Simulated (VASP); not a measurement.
# YSb under strain

Aim: follow the pressure of YSb through compression, expansion and shear. All runs use LDA. Left out of this account: 1 further run (fields: a reference on another mesh). The start is a cell from a database of measured crystal structures.

Calculated with VASP 6.6.1; LDA; plane waves and PAW (Y_sv, Sb).

## 1. Starting point

The structure is cubic, space group Fm-3m (No. 225). The conventional cell has a = 6.165 Å, b = 6.165 Å, c = 6.165 Å, α = 90.00°, β = 90.00°, γ = 90.00°. Nearest to Y lie 6 Sb at 3.08 Å. Nearest to Sb lie 6 Y at 3.08 Å. Farther neighbours are not listed.

As a file:

```
Y Sb
1.0
     0.00000    3.08225    3.08225
     3.08225    0.00000    3.08225
     3.08225    3.08225    0.00000
Y Sb
1 1
Cartesian
  3.0823 3.0823 3.0823
  0.0000 0.0000 0.0000
```

## 2. Bands, cell as listed

The mesh alone shows little of the dispersion and can miss band extrema, so KPOINTS_OPT adds a path through the symmetry points after the self-consistent cycle. LDA, the lowest rung, knows the local density alone.

Input file INCAR:

```
SYSTEM = YSb
PREC = Accurate
ENCUT = 400
EDIFF = 1E-06
NELM = 100
ISMEAR = -1
SIGMA = 0.05
LREAL = .FALSE.
ALGO = Normal
GGA = CA
NBANDS = 20
LASPH = .TRUE.
LORBIT = 11
LWAVE = .FALSE.
LCHARG = .FALSE.
KPAR = 2
```

Input file POSCAR:

```
YSb
1.0
    0.0000000000      3.0822500000      3.0822500000
    3.0822500000      0.0000000000      3.0822500000
    3.0822500000      3.0822500000      0.0000000000
Y Sb
1 1
Direct
    0.5000000000      0.5000000000      0.5000000000
    0.0000000000      0.0000000000      0.0000000000
```

Input file KPOINTS:

```
Automatic mesh
0
Gamma
11 11 11
0 0 0
```

Input file KPOINTS_OPT:

```
Line mode
16
Line-mode
Reciprocal
  0.00000000   0.00000000   0.00000000 GAMMA
  0.50000000   0.00000000   0.50000000 X

  0.50000000   0.00000000   0.50000000 X
  0.50000000   0.25000000   0.75000000 W

  0.50000000   0.25000000   0.75000000 W
  0.37500000   0.37500000   0.75000000 K

  0.37500000   0.37500000   0.75000000 K
  0.00000000   0.00000000   0.00000000 GAMMA

  0.00000000   0.00000000   0.00000000 GAMMA
  0.50000000   0.50000000   0.50000000 L

  0.50000000   0.50000000   0.50000000 L
  0.62500000   0.25000000   0.62500000 U

  0.62500000   0.25000000   0.62500000 U
  0.50000000   0.25000000   0.75000000 W

  0.50000000   0.25000000   0.75000000 W
  0.50000000   0.50000000   0.50000000 L

  0.50000000   0.50000000   0.50000000 L
  0.37500000   0.37500000   0.75000000 K

  0.62500000   0.25000000   0.62500000 U
  0.50000000   0.00000000   0.50000000 X
```

PAW data sets: Y_sv and Sb (LDA family, release 64).

Launch:

```
> mpirun -np 2 vasp_std
```

The program printed:

```text
[banner, memory and clock lines left out]
running    2 mpi-ranks, on    1 nodes
 distrk:  each k-point on    1 cores,    2 groups
 distr:  one band on    1 cores,    1 groups

 POSCAR found type information on POSCAR Y Sb
 POSCAR found :  2 types and       2 ions
 LDA part: xc-table for (Slater(with rela. corr.)+CA(PZ))
 , standard interpolation
 POSCAR, INCAR and KPOINTS ok, starting setup
 FFT: planning ... GRIDC
 FFT: planning ... GRID_SOFT
 FFT: planning ... GRID
 WAVECAR not read
 entering main loop
       N       E                     dE             d eps       ncg     rms          rms(c)
DAV:   1     0.485127380801E+02    0.48513E+02   -0.55891E+03  2272   0.571E+02
DAV:   2    -0.113012338108E+02   -0.59814E+02   -0.56656E+02  2948   0.154E+02
DAV:   3    -0.149402164415E+02   -0.36390E+01   -0.35739E+01  3284   0.262E+01
DAV:   4    -0.150551684472E+02   -0.11495E+00   -0.11474E+00  2820   0.433E+00
DAV:   5    -0.150571208927E+02   -0.19524E-02   -0.19523E-02  2796   0.534E-01    0.256E+01
DAV:   6    -0.142875504870E+02    0.76957E+00   -0.39978E-01  2368   0.411E+00    0.183E+01
DAV:   7    -0.142320875508E+02    0.55463E-01   -0.27086E-01  2864   0.316E+00    0.407E+00
DAV:   8    -0.142063710164E+02    0.25717E-01   -0.85258E-02  2312   0.181E+00    0.560E-01
DAV:   9    -0.142044047671E+02    0.19662E-02   -0.65558E-03  2416   0.520E-01    0.329E-01
DAV:  10    -0.142044357430E+02   -0.30976E-04   -0.41794E-04  2852   0.119E-01    0.299E-01
DAV:  11    -0.142044251823E+02    0.10561E-04   -0.84034E-05  2460   0.607E-02    0.263E-02
DAV:  12    -0.142044253072E+02   -0.12486E-06   -0.46204E-06  2500   0.130E-02
   1 F= -.14204425E+02 E0= -.14203050E+02  d E =-.275094E-02
 Start KPOINTS_OPT (optional k-point list driver)
k-point batch [1-56\160]
       N       E                     dE             ncg
DAV:   1    -0.581270567723E+04   -0.28419E+05     2248
DAV:   2    -0.923004294656E+04   -0.34173E+04     2996
DAV:   3    -0.944211529472E+04   -0.21207E+03     3400
DAV:   4    -0.944782541081E+04   -0.57101E+01     2760
DAV:   5    -0.944794231595E+04   -0.11691E+00     2796
DAV:   6    -0.944794622685E+04   -0.39109E-02     2984
DAV:   7    -0.944794630463E+04   -0.77784E-04     2808
DAV:   8    -0.944794630851E+04   -0.38710E-05     2152
DAV:   9    -0.944794630860E+04   -0.92965E-07     1508
[...]
k-point batch [113-160\160]
       N       E                     dE             ncg
DAV:   1    -0.142562101852E+04   -0.27275E+05     1952
DAV:   2    -0.430333817421E+04   -0.28777E+04     2584
DAV:   3    -0.448918900522E+04   -0.18585E+03     2884
DAV:   4    -0.449467485531E+04   -0.54859E+01     2432
DAV:   5    -0.449479137284E+04   -0.11652E+00     2324
DAV:   6    -0.449479435238E+04   -0.29795E-02     2512
DAV:   7    -0.449479443185E+04   -0.79473E-04     2440
DAV:   8    -0.449479443474E+04   -0.28826E-05     1872
DAV:   9    -0.449479443482E+04   -0.78942E-07     1424
```

The job ended after 99 s (2 MPI ranks of AMD EPYC 7R43, shared host; peak memory 0.33 GiB).

Lines that name or quote the potential files are left out of all logs, and their timing lines are given in words.

Parts of OUTCAR (step 2):

```text
ion  position               nearest neighbor table
   1  0.500  0.500  0.500-   2 3.08   2 3.08   2 3.08   2 3.08   2 3.08   2 3.08
   2  0.000  0.000  0.000-   1 3.08   1 3.08   1 3.08   1 3.08   1 3.08   1 3.08

  LATTYP: Found a face centered cubic cell.
 ALAT       =     6.1645000000

 Subroutine GETGRP returns: Found 48 space group operations
 (whereof 48 operations were pure point group operations)

The static configuration has the point symmetry O_h .

 Found     56 irreducible k-points:

   k-points           NKPTS =     56   k-points in BZ     NKDIM =     56   number of bands    NBANDS=     20

   dimension x,y,z NGX =    28 NGY =   28 NGZ =   28
   dimension x,y,z NGXF=    56 NGYF=   56 NGZF=   56

   ENCUT  =  400.0 eV  29.40 Ry    5.42 a.u.   7.11  7.11  7.11*2*pi/ulx,y,z

   NELECT =      16.0000    total number of electrons

 k-points in reciprocal lattice and weights: Automatic mesh
   0.00000000  0.00000000  0.00000000       0.001
   0.09090909  0.00000000  0.00000000       0.006
   0.18181818  0.00000000  0.00000000       0.006
   0.27272727  0.00000000  0.00000000       0.006
   0.36363636  0.00000000  0.00000000       0.006
   0.45454545  0.00000000  0.00000000       0.006
   0.09090909  0.09090909  0.00000000       0.005
   0.18181818  0.09090909  0.00000000       0.018
   0.27272727  0.09090909  0.00000000       0.018
[...]
-0.36363636  0.45454545  0.18181818       0.018
  -0.27272727  0.45454545  0.18181818       0.018

 average (electrostatic) potential at core
       1 -35.6887       2 -87.3933

 E-fermi :   5.1094

 k-point     1 :       0.0000    0.0000    0.0000
  band No.  band energies     occupation
      1     -37.5327      2.00000
      2     -17.6220      2.00000
      3     -17.6220      2.00000
      4     -17.6220      2.00000
      5      -4.8384      2.00000
      6       5.8344      0.00000
      7       5.8344      0.00000
      8       5.8344      0.00000
      9       6.1152      0.00000
     10       6.1152      0.00000
    ...

 k-point     2 :       0.0909    0.0000    0.0000
  band No.  band energies     occupation
    ...
      2     -17.6309      2.00000
      3     -17.6224      2.00000
      4     -17.6224      2.00000
      5      -4.7500      2.00000
      6       4.8881      1.97635
      7       5.2111      0.23150
      8       5.2111      0.23149
      9       6.2876      0.00000
     10       6.2876      0.00000
     11       6.5243      0.00000
    ...

 k-point     3 :       0.1818    0.0000    0.0000
  band No.  band energies     occupation
    ...
      4     -17.6233      2.00000
      5      -4.4969      2.00000
      6       3.6351      2.00000
      7       4.4768      1.99999
      8       4.4768      1.99999
      9       6.5660      0.00000
     10       6.5660      0.00000
     11       6.7198      0.00000
     12       8.5580      0.00000
     13       8.5580      0.00000
    ...

  Total       -1.1398192     -1.1398192     -1.1398192      0.0000000     -0.0000000     -0.0000000
  in kB      -31.1826456    -31.1826456    -31.1826456      0.0000000     -0.0000000     -0.0000000
  external PRESSURE =     -31.1826456 kB  Pullay stress =       0.0000000 kB

  energy-cutoff  :      400.00
  volume of cell :       58.56
      direct lattice vectors                 reciprocal lattice vectors
     0.000000000  3.082250000  3.082250000    -0.162219158  0.162219158  0.162219158
     3.082250000  0.000000000  3.082250000     0.162219158 -0.162219158  0.162219158
     3.082250000  3.082250000  0.000000000     0.162219158  0.162219158 -0.162219158

 POSITION                                       TOTAL-FORCE (eV/Angst)
 -----------------------------------------------------------------------------------
      3.08225      3.08225      3.08225         0.000000      0.000000      0.000000
      0.00000      0.00000      0.00000        -0.000000     -0.000000     -0.000000
 -----------------------------------------------------------------------------------
    total drift:                                0.000000      0.000000      0.000000

  FREE ENERGIE OF THE ION-ELECTRON SYSTEM (eV)
  ---------------------------------------------------
  free  energy   TOTEN  =       -14.2044253072 eV

  energy  without entropy=      -14.2016743712  energy(sigma->0) =      -14.20304984

 total charge
# of ion       s       p       d       f       tot
--------------------------------------------------
    1        2.174   6.307   0.966   0.027   9.473
    2        1.125   1.458   0.014   0.000   2.597
--------------------------------------------------
tot          3.298   7.765   0.980   0.027  12.070

[... 3 further parts left out ...]
```

Spin-orbit coupling is off here; with elements this heavy it splits and shifts levels by tenths of an eV or more. At this level the cell is under a tension of 3.1 GPa, so at these settings it is away from equilibrium.

This step gave:

| Property | Result |
| --- | --- |
| SCF cycles | 12 |
| electrons | 16 |
| bands | 20 |
| irreducible k-points | 56 |
| symmetry operations | 48 |
| free energy (TOTEN) | -14.20 eV |
| energy at zero smearing | -14.20 eV |
| Fermi energy | 5.109 eV |
| pressure | -3.118 GPa |
| metallic | yes |

Electronic bands along the path, in eV, zero at the Fermi level; # counts the bands kept:

| point | #1 | #2 | #3 | #4 | #5 | #6 | #7 | #8 |
| --- | --- | --- | --- | --- | --- | --- | --- | --- |
| Γ | -9.95 | 0.72 | 0.72 | 0.72 | 1.01 | 1.01 | 1.01 | 1.65 |
| 0.47 of the way | -9.32 | -2.48 | -0.52 | -0.52 | 0.18 | 1.99 | 3.09 | 3.09 |
| X | -8.78 | -2.90 | -0.75 | -0.75 | -0.52 | 2.49 | 2.83 | 3.47 |
| 0.47 of the way | -8.69 | -2.81 | -1.67 | -1.57 | 0.69 | 2.66 | 3.26 | 3.47 |
| W | -8.56 | -2.43 | -2.43 | -2.29 | 2.26 | 2.26 | 2.71 | 3.47 |
| 0.47 of the way | -8.58 | -2.62 | -2.61 | -1.78 | 1.49 | 2.79 | 3.02 | 3.48 |
| K | -8.59 | -2.72 | -2.69 | -1.37 | 0.97 | 3.04 | 3.47 | 3.49 |
| 0.47 of the way | -9.02 | -2.95 | -1.55 | -1.50 | 1.74 | 2.54 | 2.83 | 2.94 |
| Γ | -9.95 | 0.72 | 0.72 | 0.72 | 1.01 | 1.01 | 1.01 | 1.65 |
| 0.47 of the way | -9.40 | -2.16 | -0.98 | -0.98 | 1.68 | 1.68 | 1.72 | 4.12 |
| L | -8.46 | -4.26 | -1.84 | -1.84 | 2.81 | 2.81 | 3.06 | 3.37 |
| 0.47 of the way | -8.50 | -3.87 | -2.09 | -1.71 | 2.14 | 2.80 | 2.88 | 4.36 |
| U | -8.59 | -2.72 | -2.69 | -1.37 | 0.97 | 3.04 | 3.47 | 3.49 |
| 0.47 of the way | -8.58 | -2.64 | -2.63 | -1.70 | 1.39 | 2.85 | 3.09 | 3.48 |
| W | -8.56 | -2.43 | -2.43 | -2.29 | 2.26 | 2.26 | 2.71 | 3.47 |
| 0.47 of the way | -8.52 | -3.60 | -2.19 | -1.73 | 2.20 | 2.30 | 3.10 | 4.40 |
| L | -8.46 | -4.26 | -1.84 | -1.84 | 2.81 | 2.81 | 3.06 | 3.37 |
| 0.53 of the way | -8.51 | -3.76 | -2.16 | -1.68 | 1.99 | 2.81 | 2.90 | 4.39 |
| K | -8.59 | -2.72 | -2.69 | -1.37 | 0.97 | 3.04 | 3.47 | 3.49 |
| jump to U | -8.59 | -2.72 | -2.69 | -1.37 | 0.97 | 3.04 | 3.47 | 3.49 |
| 0.53 of the way | -8.73 | -2.86 | -1.62 | -0.94 | 0.13 | 2.86 | 3.15 | 3.37 |
| X | -8.78 | -2.90 | -0.75 | -0.75 | -0.52 | 2.49 | 2.83 | 3.47 |

Of the projections kept (Y, Sb), the largest for each band there; the rest of the weight can lie on other orbitals:

| point | #1 | #2 | #3 | #4 | #5 | #6 | #7 | #8 |
| --- | --- | --- | --- | --- | --- | --- | --- | --- |
| Γ | Sb 0.88 | Sb 0.80 | Sb 0.80 | Sb 0.80 | Y 0.95 | Y 0.95 | Y 0.95 | Y 0.94 |
| X | Sb 0.88 | Sb 0.52 | Sb 0.64 | Sb 0.64 | Y 0.94 | Y 0.94 | Y 0.86 | Y 1.00 |
| W | Sb 0.89 | Y 0.51 | Y 0.51 | Sb 0.53 | Y 0.85 | Y 0.85 | Y 0.92 | Y 1.00 |
| K | Sb 0.88 | Y 0.50 | Sb 0.51 | Sb 0.53 | Y 0.86 | Y 1.00 | Y 0.89 | Y 0.94 |
| Γ | Sb 0.88 | Sb 0.80 | Sb 0.80 | Sb 0.80 | Y 0.95 | Y 0.95 | Y 0.95 | Y 0.94 |
| L | Sb 0.88 | Sb 0.52 | Y 0.54 | Y 0.54 | Y 0.99 | Y 0.99 | Y 0.95 | Y 0.63 |

The electronic bands as a text plot (rows in eV, shown from -8.0 to 6.6 only):

```
    6.2 |    *      *  *   ****   *      **     *   *   *
    5.6 |  *  *         ***  * *     ****  * ***     *** ** **
    5.0 | *      ***      *** * *   *  *    **        *    *  ***
    4.4 |      **        *     *   *  * *   ***     ***    **
    3.8 |*    **    *****        **  *   * *  *******  * ** **
    3.2 |   *** **************  *         ** *************  *****
    2.6 | ***  ********* *******    *   ******  ***  ********  **
    2.0 |******      **   ******** *  **    *    ****      *
    1.4 |*          *  * *    ********       ** *           *
    0.8 |***       *    *        **            *             **
    0.2 |******   *             ** *                           *
   -0.4 | * ******              *   *                           *
   -1.0 |  *   ****           **    ***                       ***
   -1.6 |          *   ******* *     * **********   ********** *
   -2.2 |   *       ***   *** *             ***  ******   *** *
   -2.8 |    ********* ***   *        *       **** *         ****
   -3.5 |                 ***          *     *      **      *
   -4.1 |                               *****         ******
   -4.7 |
   -5.3 |
   -5.9 |
   -6.5 |
   -7.1 |
   -7.7 |
         Γ       X    W  K        Γ      L     U  W     L   K|U X
```

There is no gap at this level.

(Continued in part 2 of 4.)

[Lines on the potential files, build, host, timing and source positions are cut from VASP's logs without a mark.]

[Logs are printed without paths, hosts, clocks, repeated set-up lines and the standing remarks that a program may print on its own settings, such as how far it seeks lower states.]

[Hosts, paths, dates, database ids (printed as entryN), source tags and the programs' standing remarks are cut or masked in the printed files.]

[A measured line is paired with the nearest computed mode of its activity, which favours agreement.]

[In band tables of VASP the shares of atoms and orbitals are scaled to a sum of 1 inside the atoms' spheres.]
